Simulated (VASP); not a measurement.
All values below come from PBEsol GGA, VASP's PBE PAW potentials (set 64) (plane waves; VASP 6.6.1).

A VASP calculation is set up with these files.

KPOINTS:
```
k-points along high-symmetry lines
15
Line-mode
Reciprocal
  0.000000   0.000000   0.000000 ! GAMMA
 -0.500000  -0.500000   0.000000 ! X

 -0.500000  -0.500000   0.000000 ! X
 -0.375000  -0.375000   0.250000 ! U

 -0.375000  -0.000000   0.375000 ! K
  0.000000   0.000000   0.000000 ! GAMMA

  0.000000   0.000000   0.000000 ! GAMMA
  0.000000   0.000000   0.500000 ! L

  0.000000   0.000000   0.500000 ! L
 -0.500000  -0.250000   0.250000 ! W

 -0.500000  -0.250000   0.250000 ! W
 -0.500000  -0.500000   0.000000 ! X
```

**POSCAR**
```
YB
1
    0.0000000000     2.8389895186     2.8389895186
    2.8389895186     0.0000000000     2.8389895186
    2.8389895186     2.8389895186     0.0000000000
Y B
1 1
Direct
  0.0000000000   0.0000000000   0.0000000000
  0.2500000000   0.2500000000   0.2500000000
```

INCAR:
```
! general
SYSTEM  = YB
PREC    = Accurate
ENCUT   = 520
LREAL   = .FALSE.
LASPH   = .TRUE.   ! aspherical one-centre terms
ICHARG  = 11   ! fixed density

! electronic loop
EDIFF   = 1E-7   ! SCF stop (eV)
NELM    = 100   ! most electronic steps
ALGO    = Normal
LMAXMIX = 4   ! l cut-off of mixed one-centre charges

! smearing
ISMEAR  = 0   ! Gaussian
SIGMA   = 0.05

! functional
GGA     = PS   ! PBEsol

! output
LWAVE   = .FALSE.
LCHARG  = .FALSE.
LORBIT  = 11
```

POTCAR, in this order: Y_sv B (PBE.64 set). Program: vasp_std. Read from the step before: CHGCAR.

Output of the run:

OUTCAR:
```
 ion  position               nearest neighbor table
   1  0.000  0.000  0.000-   2 2.46   2 2.46   2 2.46   2 2.46
   2  0.250  0.250  0.250-   1 2.46   1 2.46   1 2.46   1 2.46
  LATTYP: Found a face centered cubic cell.
 ALAT       =     5.6779790372
 Subroutine PRICEL returns:
 Original cell was already a primitive cell.
 Subroutine GETGRP returns: Found 24 space group operations
The static configuration has the point symmetry T_d .
The dynamic configuration has the point symmetry T_d .
 Subroutine INISYM returns: Found 24 space group operations
   k-points           NKPTS =     90   k-points in BZ     NKDIM =     90   number of bands    NBANDS=     11
   number of dos      NEDOS =    301   number of ions     NIONS =      2
   total plane-waves  NPLWV =  27000
   dimension x,y,z NGX =    30 NGY =   30 NGZ =   30
   dimension x,y,z NGXF=    60 NGYF=   60 NGZF=   60
   ions per type =               1   1
   PREC   = accura    normal or accurate (medium, high low for compatibility)
   ISTART =      0    job   : 0-new  1-cont  2-samecut
   ICHARG =     11    charge: 1-file 2-atom 10-const
   ISPIN  =      1    spin polarized calculation?
   LNONCOLLINEAR =      F non collinear calculations
   LSORBIT =      F    spin-orbit coupling
   INIWAV =      1    electr: 0-lowe 1-rand  2-diag
   ENCUT  =  520.0 eV  38.22 Ry    6.18 a.u.   7.47  7.47  7.47*2*pi/ulx,y,z
   NELM   =    100;   NELMIN=  2; NELMDL= -5     # of ELM steps
   EDIFF  = 0.1E-06   stopping-criterion for ELM
   LREAL  =      F    real-space projection
   NLSPLINE    = F    spline interpolate recip. space projectors
   LMAXMIX     =    4 max onsite mixed and CHGCAR
   VOSKOWN=      0    Vosko Wilk Nusair interpolation
   EDIFFG = 0.1E-05   stopping-criterion for IOM
   NSW    =      0    number of steps for IOM
   NBLOCK =      1;   KBLOCK =      1    inner block; outer block
   IBRION =     -1    ionic relax: 0-MD 1-quasi-New 2-CG
   NFREE  =      0    steps in history (QN), initial steepest desc. (CG)
   ISIF   =      2    stress and relaxation
   ISYM   =      2    0-nonsym 1-usesym 2-fastsym
   TEIN   =    0.0    initial temperature
   TEBEG  =    0.0;   TEEND  =   0.0 temperature during run
...
```

OSZICAR:
```
       N       E                     dE             d eps       ncg     rms          rms(c)
DAV:   1     0.328581050529E+02    0.32858E+02   -0.71662E+03  1980   0.118E+03
DAV:   2    -0.962883833924E+01   -0.42487E+02   -0.40554E+02  2415   0.197E+02
DAV:   3    -0.120910464713E+02   -0.24622E+01   -0.23706E+01  2934   0.330E+01
DAV:   4    -0.121916485678E+02   -0.10060E+00   -0.10030E+00  2578   0.664E+00
DAV:   5    -0.121951013663E+02   -0.34528E-02   -0.34522E-02  2841   0.959E-01
DAV:   6    -0.121951279837E+02   -0.26617E-04   -0.26617E-04  2566   0.874E-02
DAV:   7    -0.121951283242E+02   -0.34050E-06   -0.34065E-06  2775   0.833E-03
DAV:   8    -0.121951283267E+02   -0.24957E-08   -0.24141E-08  1790   0.818E-04
   1 F= -.12195128E+02 E0= -.12194608E+02  d E =-.104056E-02
```

**OUTCAR**
```
 val. band max:        1.6562622860   @ k =  -0.2143   0.0000   0.2143

 cond. band min:       1.6932222739   @ k =  -0.1429  -0.0714   0.4286



 k-point     1 :       0.0000    0.0000    0.0000
  band No.  band energies     occupation
      1     -39.7722      2.00000
      2     -19.7511      2.00000
      3     -19.7511      2.00000
      4     -19.7511      2.00000
      5      -5.0392      2.00000
      6       1.0997      2.00000
      7       1.0997      2.00000
      8       1.0997      2.00000
      9       5.5049      0.00000
     10       5.5049      0.00000
     11       6.0522      0.00000

 k-point     2 :      -0.0357   -0.0357    0.0000
  band No.  band energies     occupation
      1     -39.7719      2.00000
      2     -19.7544      2.00000
      3     -19.7523      2.00000
      4     -19.7523      2.00000
      5      -5.0163      2.00000
      6       1.0640      2.00000
      7       1.1130      2.00000
      8       1.1130      2.00000
      9       5.4499      0.00000
     10       5.5176      0.00000
     11       6.1144      0.00000

 k-point     3 :      -0.0714   -0.0714    0.0000
  band No.  band energies     occupation
      1     -39.7711      2.00000
      2     -19.7638      2.00000
      3     -19.7558      2.00000
      4     -19.7558      2.00000
      5      -4.9485      2.00000
      6       0.9636      2.00000
      7       1.1528      2.00000
      8       1.1528      2.00000
      9       5.2907      0.00000
     10       5.5555      0.00000
     11       6.2959      0.00000

 k-point     4 :      -0.1071   -0.1071    0.0000
  band No.  band energies     occupation
      1     -39.7697      2.00000
      2     -19.7789      2.00000
      3     -19.7614      2.00000
      4     -19.7614      2.00000
      5      -4.8382      2.00000
      6       0.8144      2.00000
      7       1.2189      2.00000
      8       1.2189      2.00000
      9       5.0482      0.00000
     10       5.6175      0.00000
...
```

The density is held fixed in this step, so its total energy and stress have no physical meaning. This cell, run without spin polarisation, is a metal: bands 7 and 8 cross the Fermi level. The "val. band max" and "cond. band min" in the output are only the nearest filled and empty levels among the sampled k-points, and their difference is no band gap.

The structure was generated: YB was put into the zinc blende type (F-43m), which need not be its known phase. It was relaxed first, which changed the volume by -28 %.
